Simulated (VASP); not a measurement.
Given:

```xyz
2
Lattice="1.4370 -2.4890 0.0000 1.4370 2.4890 0.0000 0.0000 0.0000 2.8132" Properties=species:S:1:pos:R:3 pbc="T T T"
W      0.0000     0.0000     0.0000
C      1.4370     0.8297     1.4066
```

These are PBE GGA, VASP's PBE PAW potentials (set 64) (plane waves; VASP 6.6.1) values and carry that method's errors. Run with 620 eV cut-off, 15×15×13 Γ-centred mesh, first-order Methfessel-Paxton smearing of 0.10 eV, potentials W_sv C.

Energy and stress use the plane-wave basis of the starting cell. That cell is already compressed: its pressure is about 20 GPa, not zero.

**Question.** The ions, cell shape and volume at an external pressure of 30.0 GPa are relaxed. What does this cell relax into?

**Answer.** 
```xyz
2
Lattice="1.4266 -2.4709 0.0000 1.4266 2.4709 0.0000 0.0000 0.0000 2.7959" Properties=species:S:1:pos:R:3 pbc="T T T"
W      0.0000     0.0000     0.0000
C      1.4266     0.8236     1.3979
```
Space group P-6m2 (187), at a tolerance of 0.03 Å.

**Question.** How do energy and volume change from the first to the last step?

**Answer.** The energy (σ→0) changes by +32.3 meV/atom and the volume by -2.1 %, in 7 ionic steps.

The compound is WC in the wc structure. This run relaxes it under an external pressure of 30 GPa. Symmetry was kept, so distortions that lower it aren't found.
